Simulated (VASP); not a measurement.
A cell of Yb (fcc) near equilibrium:

```
CELL_PARAMETERS angstrom
      0.00000     2.69180     2.69180
      2.69180     0.00000     2.69180
      2.69180     2.69180     0.00000
ATOMIC_POSITIONS crystal
  Yb 0.00000 0.00000 0.00000
```

These are r2SCAN meta-GGA, VASP's PBE PAW potentials (set 64) (plane waves; VASP 6.6.1) values and carry that method's errors.

The 4f electrons are frozen in the core of the lanthanide potential, so the 4f levels are missing from the bands. Yb is divalent here, with a filled, non-magnetic 4f shell.

| run | ΔE (meV/atom) | σxx | σyy | σzz | largest shear component, with its sign (GPa) | largest force (eV/Å) |
|---|---|---|---|---|---|---|
| as it is | 0.0 | -0.06 | -0.06 | -0.06 | 0.00 | 0.000 |
| after one change | 0.6 | 0.32 | 0.32 | 0.38 | 0.00 | 0.000 |
Stress is in GPa, positive when the cell is compressed.

Problem. What was changed between the two runs?
A) isotropic strain of +1.5 %
B) uniaxial strain of +1.5 % along z
C) uniaxial strain of -2.0 % along z
D) isotropic strain of +0.5 %

Solution. C, uniaxial strain of -2.0 % along z

The metal is Yb in the fcc structure.
